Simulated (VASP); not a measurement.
Calculation: r2SCAN meta-GGA, VASP's PBE PAW potentials (set 64) (plane waves; VASP).

Gaps are without spin-orbit coupling.

Task: Order these relaxed crystals by band gap, smallest first: ZrO2, Fm-3m (225); BaS2, C2/c (15); MgBr2, P-3m1 (164); Zn2SeS, P-4m2 (115).

Result: BaS2, C2/c (15) (1.97 eV), Zn2SeS, P-4m2 (115) (2.19 eV), ZrO2, Fm-3m (225) (3.87 eV), MgBr2, P-3m1 (164) (5.22 eV)
